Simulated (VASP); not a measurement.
Energy against volume of VN (rock salt). These are vdW-DF-cx, VASP's PBE PAW potentials (set 64) (plane waves; VASP 6.6.1) values and carry that method's errors. Run with 520 eV cut-off, 15×15×15 Γ-centred mesh, first-order Methfessel-Paxton smearing of 0.10 eV, potentials V_sv N.

| V (Å³/atom) | E (eV/atom) |
|---|---|
| 8.013 | -7.73152 |
| 8.269 | -7.75932 |
| 8.525 | -7.76809 |
| 8.781 | -7.76061 |

**Question.** Fit these four points and predict the energy of the run at 9.036 Å³/atom.

**Answer.** A cubic in V^(−2/3), the third-order Birch-Murnaghan form, passes through the four points with V0 = 8.53 Å³/atom and B0 = 337 GPa, and gives -7.7393 eV/atom there. The run gave -7.7393 eV/atom, +0.0 meV/atom from the fit; all five points give B0 = 338 GPa.

The compound is VN in the rock salt structure, which distorts at low temperature. It was relaxed first. The run is not spin-polarised, so no magnetic state was tried.
